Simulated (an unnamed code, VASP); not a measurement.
# HfAs2S2 (arsenene under 1T-HfS2, AB): VASP beside the unnamed code, part 2 of 2

Wanted: the spread between two codes on one cell, functional and k mesh. Of the first pair: The structure shown is the start of the unnamed-code relaxation below; VASP solves that cell, so the two are compared at the walk's first step.

VASP 6.6.1 and the unnamed code.

So far: The starting structure; the unnamed code: relaxation, PBE with D3(BJ); VASP: single point, PBE with D3(BJ), start cell, pair 1.

## Step 4: Side by side

Known differences besides the potentials themselves: the unnamed code cuts the interaction across the vacuum, VASP repeats the sheet with a dipole correction (LDIPOL); the data sets hold 68 valence electrons in the unnamed code (on its default PAW (the set named soft_2) files) and 32 in VASP; the cutoff is 420 eV in the unnamed code and 400 eV in VASP. Total energies have different zeros and are not compared.

Forces (eV/Å; atoms numbered as in POSCAR):

| atom | unnamed code x, y, z | VASP x, y, z |
| --- | --- | --- |
| As1 | 0.000, 0.000, 0.220 | 0.000, 0.000, 0.149 |
| As2 | 0.000, 0.000, -0.208 | 0.000, 0.000, -0.137 |
| S3 | 0.000, 0.000, 1.611 | 0.000, 0.000, 1.674 |
| S4 | 0.000, 0.000, -1.720 | 0.000, 0.000, -1.784 |
| Hf5 | 0.000, 0.000, 0.097 | 0.000, 0.000, 0.098 |

The forces differ by 35 meV/Å r.m.s., which is 5.5 % of the r.m.s. force of 0.634 eV/Å (both taken over all components). Where the cell holds vacuum, a pressure given here is an average over it and none of the material.

## Step 5: unnamed code: relaxation, PBE with D3(BJ)

This run makes the geometry at which the two programs are then compared.

The structure compared here is the end of the unnamed-code relaxation.

This is the run of step 2 again, met here at its other cell.

## Step 6: VASP: single point, PBE with D3(BJ), relaxed cell, pair 2

The same cell, functional, mesh and smearing now go to VASP, with its own data sets.

The input, INCAR:

```
SYSTEM = HfAs2S2
PREC = Accurate
ENCUT = 400
EDIFF = 1E-06
NELM = 120
ISMEAR = -1
SIGMA = 0.05
LREAL = .FALSE.
ALGO = Normal
GGA = PE
IVDW = 12
NBANDS = 22
LASPH = .TRUE.
LORBIT = 11
LWAVE = .FALSE.
LCHARG = .FALSE.
ISIF = 2
LDIPOL = .TRUE.
IDIPOL = 3
DIPOL = 0.5 0.5 0.331
LVHAR = .TRUE.
GGA_COMPAT = .FALSE.
EFERMI = MIDGAP
NELMDL = -8
KPAR = 2
```

The input, POSCAR:

```
HfAs2S2
1.0
    3.5974412177      0.0000000000      0.0000000000
   -1.7987206089      3.1154754832      0.0000000000
    0.0000000000      0.0000000000     39.0243183814
As S Hf
2 2 1
Direct
    0.6666666667      0.3333333333      0.2321800879
    0.3333333333      0.6666666667      0.2677741974
    0.0000000000      0.0000000000      0.3460255793
    0.6666666667      0.3333333333      0.4210985735
    0.3333333333      0.6666666667      0.3836419706
```

The input, KPOINTS:

```
Automatic mesh
0
Gamma
12 12 1
0 0 0
```

Potentials, in the order of the species: As, S and Hf_pv (PBE family, release 64).

Command:

```bash
> mpirun -np 2 vasp_std
```

Numbers of over 12 decimals in the logs are rounded to 6 here.

Output:

```text
[... set-up lines as in an earlier step ...]
 entering main loop
       N       E                     dE             d eps       ncg     rms          rms(c)
DAV:   1     0.173460186873E+03    0.17346E+03   -0.10944E+04  1036   0.848E+02
DAV:   2    -0.107919457582E+02   -0.18425E+03   -0.17795E+03  1270   0.179E+02
DAV:   3    -0.333767026113E+02   -0.22585E+02   -0.22403E+02  1036   0.650E+01
DAV:   4    -0.340060350990E+02   -0.62933E+00   -0.62584E+00  1080   0.131E+01
[...]
DAV:  26    -0.321949925461E+02   -0.38403E-05   -0.92908E-08   568   0.873E-04    0.569E-04
DAV:  27    -0.321949935741E+02   -0.10280E-05   -0.33496E-08   574   0.536E-04    0.109E-04
DAV:  28    -0.321949943947E+02   -0.82055E-06   -0.24764E-08   556   0.420E-04
   1 F= -.33581527E+02 E0= -.33580000E+02  d E =-.305437E-02
```

Parts of OUTCAR (step 6):

```text
 Edisp (eV)   -1.38653

  Total      -0.18434    -0.18434    -0.11410     0.00000     0.00000     0.00000
  in kB      -0.67529    -0.67529    -0.41796     0.00000     0.00000     0.00000
  external pressure =       -0.59 kB  Pullay stress =        0.00 kB

 POSITION                                       TOTAL-FORCE (eV/Angst)
 -----------------------------------------------------------------------------------
      1.79872      1.03849      9.06067        -0.000000     -0.000000     -0.080399
     -0.00000      2.07698     10.44971        -0.000000      0.000000      0.081459
      0.00000      0.00000     13.50341        -0.000000      0.000000      0.064300
      1.79872      1.03849     16.43308        -0.000000      0.000000     -0.063455
     -0.00000      2.07698     14.97137         0.000000     -0.000000     -0.001904
 -----------------------------------------------------------------------------------
    total drift:                               -0.000000      0.000000     -0.000463

  FREE ENERGIE OF THE ION-ELECTRON SYSTEM (eV)
  ---------------------------------------------------
  free  energy   TOTEN  =       -33.5815269132 eV

  energy  without entropy=      -33.5784725429  energy(sigma->0) =      -33.57999973

[... 1 part as in an earlier step ...]

[... 2 further parts left out ...]
[key lines of the parts left out:]
E-fermi :  -2.8756
```

## Step 7: Differences

What differs besides the data sets and the points named for the pairs above, as far as they apply: the data sets hold 68 valence electrons in the unnamed code (on its default PAW (the set named soft_2) files) and 32 in VASP. Total energies have different zeros and are not compared.

The two programs side by side:

| quantity | unnamed code | VASP | difference |
| --- | --- | --- | --- |
| gap on the k mesh (eV) | 0.195 | 0.214 | -0.019 |

Forces (eV/Å; atoms numbered as in POSCAR):

| atom | unnamed code x, y, z | VASP x, y, z |
| --- | --- | --- |
| As1 | 0.000, 0.000, 0.003 | 0.000, 0.000, -0.080 |
| As2 | 0.000, 0.000, -0.001 | 0.000, 0.000, 0.081 |
| S3 | 0.000, 0.000, 0.000 | 0.000, 0.000, 0.064 |
| S4 | 0.000, 0.000, 0.000 | 0.000, 0.000, -0.063 |
| Hf5 | 0.000, 0.000, -0.001 | 0.000, 0.000, -0.002 |

The forces differ by 38 meV/Å r.m.s., where the r.m.s. force is 0.001 eV/Å in the unnamed code and 0.038 eV/Å in VASP: the atoms lie near their places of rest in the unnamed code, so a percentage would say little (all taken over all components). A gap on the mesh is an upper bound, since the band edges may lie between its points; neither run holds spin-orbit coupling, which can move the band edges of a compound of Hf. Where the cell holds vacuum, a pressure given here is an average over it and none of the material.

## Step 8: Results

```yaml
r_m_s_force_difference_single_point_pbe_with_d3_bj_start_cell_pair_1: 5.5 % of the r.m.s. force
r_m_s_force_difference_single_point_pbe_with_d3_bj_relaxed_cell_pair_2: 38 meV/Å
```

In words: The r.m.s. force difference is 38 meV/Å (single point, PBE with D3(BJ), relaxed cell, pair 2), beyond the 12 meV/Å picked in this series as the mark of a large difference. The data sets hold unlike numbers of valence electrons (68 in the unnamed code and 32 in VASP), so part of the differences may come from the potentials. What causes the difference of the single point, PBE with D3(BJ), start cell, pair 1 pair stays open here. What causes the difference of the single point, PBE with D3(BJ), relaxed cell, pair 2 pair stays open here. Such differences can come from data sets, numerical settings and the points named under the comparisons, not from the functional's error against experiment.

[Lines on the potential files, build, host, timing and source positions are cut from VASP's logs without a mark.]

[Logs are printed without paths, hosts, clocks, repeated set-up lines and the standing remarks that a program may print on its own settings, such as how far it seeks lower states.]

[Hosts, paths, dates, database ids (printed as entryN), source tags and the programs' standing remarks are cut or masked in the printed files.]

[VASP runs that did not converge can be left out without a line of their own.]
